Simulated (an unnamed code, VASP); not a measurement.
# YAs in two plane-wave programs

One calculation is typed for both programs; each brings its own data sets. How far apart do they land? The cell is taken from a series of runs on this material, whose earlier steps may have relaxed, scaled, displaced or heated it; both programs get it as it stands.

Calculated with the unnamed code; plane waves, with VASP 6.6.1 beside it; PBE0.

## Step 1: Starting point

The cell holds 2 atoms: 1 Y and 1 As. Cell: a = 4.699 Å, b = 4.699 Å, c = 23.200 Å, α = 90.0°, β = 90.0°, γ = 120.0°. Vacuum lies along c.

Coordinates:

```xyz
2
Lattice="4.6985 0.0000 0.0000 -2.3493 4.0691 0.0000 0.0000 0.0000 23.2000" Properties=species:S:1:pos:R:3
Y     0.0000    2.7127   11.5993
As    2.3493    1.3564   11.6007
```

## Step 2: VASP: single point, PBE0

A single point takes one fixed geometry, so differences don't come from the geometry; what else differs is listed under the comparison.

Lines of VASP's logs that name or quote its potential files are left out.

The run reads the wave functions of an earlier VASP run, which isn't shown here.

File INCAR:

```
SYSTEM = YAs
PREC = Accurate
ENCUT = 400
EDIFF = 1E-06
NELM = 100
ISMEAR = 0
SIGMA = 0.01
LREAL = .FALSE.
ALGO = Normal
LHFCALC = .TRUE.
AEXX = 0.25
GGA = PE
LASPH = .TRUE.
NBANDS = 14
PRECFOCK = Fast
LORBIT = 11
LWAVE = .FALSE.
LCHARG = .FALSE.
NCORE = 8
ISIF = 2
LDIPOL = .TRUE.
IDIPOL = 3
DIPOL = 0.5 0.5 0.5
LVHAR = .TRUE.
```

File POSCAR:

```
YAs
1.0
    4.6985374882      0.0000000000      0.0000000000
   -2.3492687441      4.0690528254      0.0000000000
    0.0000000000      0.0000000000     23.2000000000
Y As
1 1
Direct
    0.3333333333      0.6666666667      0.4999703186
    0.6666666667      0.3333333333      0.5000296814
```

File KPOINTS:

```
Automatic mesh
0
Gamma
3 3 1
0 0 0
```

Potentials, in the order of the species: Y_sv and As (PBE family, release 64).

On the command line:

```
$ mpirun -np 8 vasp_std
```

Numbers of over 12 decimals in the logs are rounded to 6 here.

Log:

```text
[banner, memory and clock lines left out]
running    8 mpi-ranks, on    1 nodes
 distrk:  each k-point on    8 cores,    1 groups
 distr:  one band on    8 cores,    1 groups

 POSCAR found type information on POSCAR Y As
 POSCAR found :  2 types and       2 ions
|                                                                             |
|           W    W    AA    RRRRR   N    N  II  N    N   GGGG   !!!           |
|           W    W   A  A   R    R  NN   N  II  NN   N  G    G  !!!           |
|           W    W  A    A  R    R  N N  N  II  N N  N  G       !!!           |
|           W WW W  AAAAAA  RRRRR   N  N N  II  N  N N  G  GGG   !            |
|           WW  WW  A    A  R   R   N   NN  II  N   NN  G    G                |
|           W    W  A    A  R    R  N    N  II  N    N   GGGG   !!!           |
|                                                                             |
|     For optimal performance we recommend to set                             |
|       NCORE = 2 up to number-of-cores-per-socket                            |
|     NCORE specifies how many cores store one orbital (NPAR=cpu/NCORE).      |
|     This setting can greatly improve the performance of VASP for DFT.       |
|     The default, NCORE=1 might be grossly inefficient on modern             |
|     multi-core architectures or massively parallel machines. Do your        |
|     Unfortunately you need to use the default for GW and RPA                |
|     calculations (for HF NCORE is supported but not extensively tested      |
|     yet).                                                                   |
|                                                                             |

 LDA part: xc-table for (Slater+PW92), standard interpolation
 found WAVECAR, reading the header
 POSCAR, INCAR and KPOINTS ok, starting setup
 FFT: planning ... GRIDC
 FFT: planning ... GRID_SOFT
 FFT: planning ... GRID
 reading WAVECAR
 the WAVECAR file was read successfully
 initial charge from wavefunction
 entering main loop
       N       E                     dE             d eps       ncg     rms          rms(c)
DAV:   1    -0.154588618920E+02   -0.15459E+02   -0.46221E-01   102   0.444E+00    0.253E+00
DAV:   2    -0.154642653825E+02   -0.54035E-02   -0.42128E-02   102   0.116E+00    0.188E+00
DAV:   3    -0.154567608698E+02    0.75045E-02   -0.90049E-03   102   0.622E-01    0.142E+00
DAV:   4    -0.154559432753E+02    0.81759E-03   -0.62472E-03   108   0.378E-01    0.951E-01
DAV:   5    -0.154560662888E+02   -0.12301E-03   -0.10136E-03   138   0.149E-01    0.596E-01
DAV:   6    -0.154560060582E+02    0.60231E-04   -0.12270E-04   124   0.549E-02    0.334E-01
DAV:   7    -0.154559822584E+02    0.23800E-04   -0.50783E-05    96   0.378E-02    0.178E-01
DAV:   8    -0.154559802124E+02    0.20460E-05   -0.15352E-05   114   0.223E-02    0.952E-02
DAV:   9    -0.154559813631E+02   -0.11506E-05   -0.25790E-06   108   0.107E-02    0.520E-02
DAV:  10    -0.154559832959E+02   -0.19329E-05   -0.66725E-07    78   0.634E-03    0.293E-02
DAV:  11    -0.154559856667E+02   -0.23707E-05   -0.54068E-07    78   0.524E-03    0.163E-02
DAV:  12    -0.154559880160E+02   -0.23494E-05   -0.27272E-07    78   0.351E-03    0.911E-03
DAV:  13    -0.154559901247E+02   -0.21086E-05   -0.18565E-07    78   0.285E-03    0.489E-03
DAV:  14    -0.154559921757E+02   -0.20511E-05   -0.13562E-07    78   0.216E-03    0.269E-03
DAV:  15    -0.154559939208E+02   -0.17450E-05   -0.10247E-07    84   0.173E-03    0.152E-03
DAV:  16    -0.154559955597E+02   -0.16389E-05   -0.76031E-08    78   0.132E-03    0.103E-03
DAV:  17    -0.154559969187E+02   -0.13590E-05   -0.57358E-08    84   0.104E-03    0.830E-04
DAV:  18    -0.154559981710E+02   -0.12523E-05   -0.45527E-08    72   0.832E-04    0.744E-04
DAV:  19    -0.154559991925E+02   -0.10215E-05   -0.35976E-08    84   0.672E-04    0.679E-04
DAV:  20    -0.154560001189E+02   -0.92640E-06   -0.29477E-08    72   0.560E-04
   1 F= -.15456000E+02 E0= -.15456000E+02  d E =-.717188E-52
```

Hardware: 8 MPI ranks of AMD EPYC 9R45 (Zen 5), shared host.

OUTCAR, selected parts (step 2):

```text
ion  position               nearest neighbor table
   1  0.333  0.667  0.500-   2 2.71   2 2.71   2 2.71
   2  0.667  0.333  0.500-   1 2.71   1 2.71   1 2.71

  LATTYP: Found a hexagonal cell.
 ALAT       =     4.6985374882
 C/A-ratio  =     4.9377066924

 Subroutine GETGRP returns: Found  6 space group operations
 (whereof  6 operations were pure point group operations)

The static configuration has the point symmetry C_3v.

 Found      3 irreducible k-points:

   k-points           NKPTS =      3   k-points in BZ     NKDIM =      9   number of bands    NBANDS=     14

   dimension x,y,z NGX =    32 NGY =   32 NGZ =  160
   dimension x,y,z NGXF=    64 NGYF=   64 NGZF=  320

   ENCUT  =  400.0 eV  29.40 Ry    5.42 a.u.   7.66  7.66 37.83*2*pi/ulx,y,z

   NELECT =      16.0000    total number of electrons

 k-points in reciprocal lattice and weights: Automatic mesh
   0.00000000  0.00000000  0.00000000       0.111
   0.33333333  0.00000000  0.00000000       0.667
   0.33333333  0.33333333  0.00000000       0.222

  exchange ACFDT corr.  =         0.00000000  see jH, gK, PRB 81, 115126

 dipolmoment           0.000000      0.000000      0.000666 electrons x Angstroem

 average (electrostatic) potential at core
       1 -39.6680       2 -51.6097

 E-fermi :  -4.5652

 k-point     1 :       0.0000    0.0000    0.0000
  band No.  band energies     occupation
    ...
      4     -28.5037      2.00000
      5     -14.2607      2.00000
      6      -5.6232      2.00000
      7      -5.6232      2.00000
      8      -4.6713      2.00000
      9      -1.2684      0.00000
     10       0.3128      0.00000
     11       0.3128      0.00000
     12       0.8498      0.00000
     13       0.9536      0.00000
    ...

 k-point     2 :       0.3333    0.0000    0.0000
  band No.  band energies     occupation
    ...
      4     -28.5185      2.00000
      5     -13.8439      2.00000
      6      -6.1447      2.00000
      7      -4.8498      2.00000
      8      -4.7522      2.00000
      9      -0.5519      0.00000
     10       0.0327      0.00000
     11       0.4408      0.00000
     12       0.4551      0.00000
     13       1.8210      0.00000
    ...

 k-point     3 :       0.3333    0.3333    0.0000
  band No.  band energies     occupation
    ...
      4     -28.5419      2.00000
      5     -13.6263      2.00000
      6      -5.8199      2.00000
      7      -4.9502      2.00000
      8      -4.7335      2.00000
      9      -0.9445      0.00000
     10      -0.7874      0.00000
     11      -0.1659      0.00000
     12       1.5633      0.00000
     13       1.7414      0.00000
    ...

  Total       -0.5869468     -0.5869468     -0.0485341      0.0000000     -0.0000000      0.0000000
  in kB       -2.1201438     -2.1201438     -0.1753128      0.0000000     -0.0000000      0.0000000
  external PRESSURE =      -1.4718668 kB  Pullay stress =       0.0000000 kB

  energy-cutoff  :      400.00
  volume of cell :      443.55
      direct lattice vectors                 reciprocal lattice vectors
     4.698537488  0.000000000  0.000000000     0.212832185  0.122878719  0.000000000
    -2.349268744  4.069052825  0.000000000     0.000000000  0.245757439  0.000000000
     0.000000000  0.000000000 23.200000000     0.000000000  0.000000000  0.043103448

 POSITION                                       TOTAL-FORCE (eV/Angst)
 -----------------------------------------------------------------------------------
     -0.00000      2.71270     11.59931         0.000000     -0.000000      0.001012
      2.34927      1.35635     11.60069        -0.000000      0.000000     -0.001012
 -----------------------------------------------------------------------------------
    total drift:                                0.000000     -0.000000     -0.000006

  FREE ENERGIE OF THE ION-ELECTRON SYSTEM (eV)
  ---------------------------------------------------
  free  energy   TOTEN  =       -15.4560001189 eV

  energy  without entropy=      -15.4560001189  energy(sigma->0) =      -15.45600012

 vacuum level on the upper side and lower side of the slab         0.906         0.900

 total charge
# of ion       s       p       d       f       tot
--------------------------------------------------
    1        2.196   6.304   0.840   0.038   9.378
    2        1.222   1.703   0.004   0.000   2.929
--------------------------------------------------
tot          3.418   8.007   0.844   0.038  12.307
```

The k-mesh is coarse for unscreened exact exchange, which converges slowly with it.

## Step 3: unnamed code: single point, PBE0

The unnamed code runs on its default PAW (the set named soft_2) files.

The same cell, functional and mesh now go to the unnamed code, which takes its cutoff from its data sets.

File input.yaml:

```yaml
crystal:
  lattice:
    - [4.6985374882, 0.0, 0.0]
    - [-2.3492687441, 4.0690528254, 0.0]
    - [0.0, 0.0, 23.2]
  atoms:
    - { symbol: "Y", position: [0.3333333333, 0.6666666667, 0.4999703186] }
    - { symbol: As, position: [0.6666666667, 0.3333333333, 0.5000296814] }
  periodic: [true, true, false]
kpoints:
  mp_grid: { grid: [3, 3, 1] }
  band_path:
    path: [[0.0, 0.0, 0.0], [0.5, 0.0, 0.0], [0.3333333333, 0.3333333333, 0.0]]
    npoints: 1
hamiltonian:
  xc: pbe0
scf:
  occupations: { method: fixed }
  n_extra_bands: 4
output:
  eigenvalues: true
```

On the command line:

```
$ dft run input.yaml --threads 8 --pin off --max-ram 13824MiB --backend cpu --events-out ev --progress --plain --runs-dir out
```

Log:

```text
scf.n_extra_bands = 4 over 13 filled bands (N_el = 26.0): the run solves 17 bands
Engine: dft, aarch64-unknown-linux-gnu
Pseudopotentials: kind: paw
Pseudopotential: Y, paw, valence charge 11, recommended cutoff 420 eV (normal), Y.paw
Pseudopotential: As, paw, valence charge 15, recommended cutoff 420 eV (normal), As.paw
Functional definition: PBE0
  parameter a = 0.25
  parameter kappa = 0.804
  parameter beta = 0.066725
  exchange = (1 - a)*pbe_x(kappa = kappa, mu = beta*pi^2/3) + a*exact_x
  correlation = pbe_c(beta = beta)
davidson cushion auto → on  (no smearing: the cushion is to keep the highest requested band from converging to the state above it; pin scf.eigensolver.cushion to override)
Crystal: 2 atoms, lattice volume = 443.551 Å³
Basis set: ecut = 420 eV, 8675 PW (Γ)
Bands: 17, of which v1, the nominal top of the filled ones, is band 13 counted from 1 (12 counted from 0)
Symmetry: 6 space group operations
Space group: P3m1 (ITA 156), of the structure as read, at distance tolerance 7.6e-5 Å
k-points: 3 of 9 (time reversal used)
Non-local potential: Y, projectors of the file, l = 0: 3, l = 1: 2, l = 2: 2, l = 3: 1
Non-local potential: As, projectors of the file, l = 0: 2, l = 1: 2, l = 2: 3, l = 3: 1
PAW form: soft (Blöchl's): semilocal exchange-correlation on the pseudo side does not see the compensation charge
PAW frozen core: Y, regenerated for the run's functional, and the local potential with it (the file was generated under x = pbe(κ = 0.804, μ = 0.219515), c = pbe(β = 0.066725))
PAW frozen core: As, regenerated for the run's functional, and the local potential with it (the file was generated under x = pbe(κ = 0.804, μ = 0.219515), c = pbe(β = 0.066725))
PAW one-centre angular grid: Y, 590 points (default); XC on 64 Gauss nodes
PAW one-centre angular grid: As, 590 points (default); XC on 64 Gauss nodes
Initial density: superposition of atomic densities (neutral atoms: chi_scale 0, normalization atom), corrected by the library's trained network
Initial wavefunctions: pseudopotential atomic-orbital guess
Functional: x = pbe(κ = 0.804, μ = 0.219515), c = pbe(β = 0.066725), warm-up for x = 0.75 pbe(κ = 0.804, μ = 0.219515) + 0.25 exact, c = pbe(β = 0.066725)
SCF iter   1: F=—  HF=-8705.592608 eV  |F-HF|=—  |Δ(HF+E_count)|=         —  Δρ=1.07e-3  dr2=7.02e-3  ethr=1.77e-3  ⟨swp⟩=9.3  Hψ=229  notcnv=0
preconditioner: auto → none  [insulator: Δε(μ)=1.934 eV  Ē_g=5.553 eV  n_scr=42 (ndim 8)  ℏωp=5.0 eV  f_vac=0.786]
iter 2 solved again at ethr=1.75e-6 eV; its pass at ethr=2.70e-5 eV (dr2=4.55e-4 eV) is discarded
SCF iter   2: F=—  HF=-8705.593242 eV  |F-HF|=—  |Δ(HF+E_count)|=   6.33e-4  Δρ=3.64e-4  dr2=4.67e-4  ethr=1.75e-6  ⟨swp⟩=4.7  Hψ=327  notcnv=0  defer=1
SCF iter   3: F=-8705.593887 eV  HF=-8705.593780 eV  |F-HF|=1.07e-4  |Δ(HF+E_count)|=   5.38e-4  Δρ=1.34e-4  dr2=7.66e-5  ethr=1.75e-6  ⟨swp⟩=4.3  Hψ=145  notcnv=0
SCF 1 stopped early in 3 iterations: F = -8705.593887 eV  dr2 = 7.66e-5
  greatest PAW one-centre occupation: 0.999 electrons in one spin orbital (limit 2), on the As atom at site 1 (counted from 0), in its partial waves of l = 2
Initial density: handed on by an earlier stage of this run
Initial wavefunctions: those handed on with the density
Functional: x = 0.75 pbe(κ = 0.804, μ = 0.219515) + 0.25 exact, c = pbe(β = 0.066725)
Exchange kernel: α = 0.2500, full range, Wigner–Seitz truncation, v(0) = 8361.8885 eV·Å³, q-mesh 3×3×1, nearest image of the exchange supercell L = 14.10 Å, pair-density grid 24×24×96, without the augmentation charges, whose exchange is taken in its separable form by FFT convolution over the k-point mesh (sized by the pseudopotential files, 30×30×160 at the most)
Frozen-core exchange: fock
SCF iter   1: F=—  HF=-8709.151605 eV  |F-HF|=—  |Δ(HF+E_count)|=         —  Δρ=2.07e-3  dr2=4.84e-2  ethr=2.95e-6  ⟨swp⟩=14.0  Hψ=303  notcnv=1
preconditioner: auto → none  [insulator: Δε(μ)=3.491 eV  Ē_g=7.559 eV  n_scr=42 (ndim 8)  ℏωp=5.0 eV  f_vac=0.783]
SCF iter   2: F=—  HF=-8709.130449 eV  |F-HF|=—  |Δ(HF+E_count)|=   2.12e-2  Δρ=9.90e-4  dr2=5.03e-3  ethr=2.95e-6  ⟨swp⟩=6.3  Hψ=235  notcnv=0
SCF iter   3: F=—  HF=-8709.142588 eV  |F-HF|=—  |Δ(HF+E_count)|=   1.21e-2  Δρ=6.59e-4  dr2=1.80e-3  ethr=2.95e-6  ⟨swp⟩=5.0  Hψ=203  notcnv=0  defer=1
SCF iter   4: F=—  HF=-8709.142082 eV  |F-HF|=—  |Δ(HF+E_count)|=   5.05e-4  Δρ=3.09e-4  dr2=3.67e-4  ethr=2.95e-6  ⟨swp⟩=4.0  Hψ=146  notcnv=0  defer=1
SCF iter   5: F=—  HF=-8709.143140 eV  |F-HF|=—  |Δ(HF+E_count)|=   1.06e-3  Δρ=1.40e-4  dr2=2.41e-4  ethr=7.72e-7  ⟨swp⟩=5.0  Hψ=149  notcnv=0
SCF iter   6: F=-8709.143057 eV  HF=-8709.143060 eV  |F-HF|=3.08e-6  |Δ(HF+E_count)|=   8.00e-5  Δρ=1.37e-5  dr2=1.22e-5  ethr=7.72e-7  ⟨swp⟩=4.0  Hψ=147  notcnv=0
SCF 2 stopped early in 6 iterations: F = -8709.143057 eV  dr2 = 1.22e-5
hybrid outer 1: dexx = +1.746e-2 eV, tail = 7.13e-5 eV
Exchange kernel: α = 0.2500, full range, Wigner–Seitz truncation, v(0) = 8361.8885 eV·Å³, q-mesh 3×3×1, nearest image of the exchange supercell L = 14.10 Å, pair-density grid 24×24×96, without the augmentation charges, whose exchange is taken in its separable form by FFT convolution over the k-point mesh (sized by the pseudopotential files, 30×30×160 at the most)
Frozen-core exchange: fock
SCF iter   1: F=—  HF=-8709.143417 eV  |F-HF|=—  |Δ(HF+E_count)|=         —  Δρ=3.31e-5  dr2=1.24e-5  ethr=1.37e-6  ⟨swp⟩=4.3  Hψ=126  notcnv=0
preconditioner: auto → none  [insulator: Δε(μ)=3.400 eV  Ē_g=7.415 eV  n_scr=42 (ndim 8)  ℏωp=5.0 eV  f_vac=0.783]
iter 2 solved again at ethr=2.66e-9 eV; its pass at ethr=4.23e-8 eV (dr2=6.92e-7 eV) is discarded
SCF iter   2: F=—  HF=-8709.143414 eV  |F-HF|=—  |Δ(HF+E_count)|=   3.38e-6  Δρ=8.92e-6  dr2=1.59e-6  ethr=2.66e-9  ⟨swp⟩=3.7  Hψ=292  notcnv=0
SCF iter   3: F=—  HF=-8709.143420 eV  |F-HF|=—  |Δ(HF+E_count)|=   6.13e-6  Δρ=1.11e-5  dr2=1.21e-6  ethr=2.53e-9  ⟨swp⟩=4.7  Hψ=158  notcnv=0
SCF iter   4: F=-8709.143420 eV  HF=-8709.143420 eV  |F-HF|=2.93e-9  |Δ(HF+E_count)|=   3.59e-7  Δρ=2.25e-6  dr2=9.74e-8  ethr=2.53e-9  ⟨swp⟩=4.0  Hψ=145  notcnv=0
SCF 3 converged in 4 iterations: F = -8709.143420 eV  dr2 = 9.74e-8
hybrid outer 2: dexx = +7.850e-6 eV, tail = 2.29e-7 eV, Δε = 5.98e-3 eV (about 3.92e-4 eV left of the loop's levels)
NSCF: frozen V_eff on 3 k-points
hybrid SCF converged: 2 outer / 10 inner (+3 warm-up), last move |dexx| = 7.85e-6 eV, tail = 2.29e-7 eV
Stability not checked: this state was not tested for a lower state beside it, because the functional holds exact exchange (a hybrid, or Hartree-Fock), whose exchange loop this test does not read (fock_operator; see scf.lower_state_search)
Free energy (F): -8709.143420 eV
Frozen-core exchange: fock
Harris-Foulkes:  -8709.143420 eV  (|F-HF|=2.93e-9)
Internal energy: -8709.143420 eV  (E = F + TS)
E sigma→0 (E₀):  -8709.143420 eV
Fermi energy:    -5.578564 eV
--- Per-component energies (eV) ---
  E_band       = -763.041806
  E_kinetic    = 405.319580
  E_local      = -19305.257582  (includes V_loc(G=0)·N_el)
  E_nonlocal   = -621.568004
  E_hartree    = 9464.359959
  E_xc         = -193.841001
  E_vxc        = -213.508642  (∫ρ·V_xc dr)
  E_exx        = -98.718730  (= α·E_x^exact, valence–valence)
  E_paw        = -4621.756468  (= ΣΔE_a)
  E_vpaw       = 240.688183  (= ΣTr[D̂ρ^β])
  E_aug_tail   = 0.000011  (compensation charges beyond the density's cutoff)
  E_ewald      = 6263.474304
  E_core_change = -1.155490  (= ΣΔE_core)
  E_smearing   = -0.000000  (= −TS)
  E_closure    = -0.000000  (closes the sum)
  Σ components = -8709.143420   (vs F -8709.143420, Δ=0.00e0)
--- Band table (eV) ---
  k-point 0: bands = [... 9 lower, -15.1409, -6.5324, -6.5324, -5.5786, -2.1804, -0.6105, -0.6105, -0.0901]
  k-point 1: bands = [... 9 lower, -14.7285, -7.0464, -5.7437, -5.6580, -1.4651, -0.8909, -0.4818, -0.4675]
  k-point 2: bands = [... 9 lower, -14.5130, -6.7011, -5.8486, -5.6371, -1.8845, -1.7166, -1.0781, 0.6364]
  the weakly bound empty levels are not read free of the cell's end (exact_exchange)
```

It took 15 s on 8 threads of Arm Neoverse V1, shared host; peak memory 1.1 GiB.

## Step 4: Side by side

Known differences besides the potentials themselves: exact exchange at q = 0 is treated differently, which shows on coarse meshes; VASP keeps PBE cores, the unnamed code makes them for the functional; fixed occupations in the unnamed code, narrow Gaussian smearing in VASP; the unnamed code cuts the interaction across the vacuum, VASP repeats the sheet with a dipole correction (LDIPOL); the data sets hold 26 valence electrons in the unnamed code (on its default PAW (the set named soft_2) files) and 16 in VASP; the cutoff is 420 eV in the unnamed code and 400 eV in VASP; VASP takes a coarser grid for exact exchange (PRECFOCK = Fast). Total energies have different zeros and are not compared.

Compared:

| quantity | unnamed code | VASP | difference |
| --- | --- | --- | --- |
| gap on the k mesh (eV) | 3.398 | 3.403 | -0.005 |

A gap on the mesh is an upper bound, since the band edges may lie between its points. Where the cell holds vacuum, a pressure given here is an average over it and none of the material.

## Step 5: What came out

```
difference in gap on the k mesh (single point, PBE0) : -0.0047 eV
```

**Reading.** The difference in gap on the k mesh is -0.0047 eV (single point, PBE0), within the 0.08 eV picked in this series as the mark of a large difference. The data sets hold unlike numbers of valence electrons (26 in the unnamed code and 16 in VASP), so part of the differences may come from the potentials. Such differences can come from data sets, numerical settings and the points named under the comparisons, not from the functional's error against experiment.

[Lines on the potential files, build, host, timing and source positions are cut from VASP's logs without a mark.]

[Logs are printed without paths, hosts, clocks, repeated set-up lines and the standing remarks that a program may print on its own settings, such as how far it seeks lower states.]

[Hosts, paths, dates, database ids (printed as entryN), source tags and the programs' standing remarks are cut or masked in the printed files.]

[VASP runs that did not converge can be left out without a line of their own.]
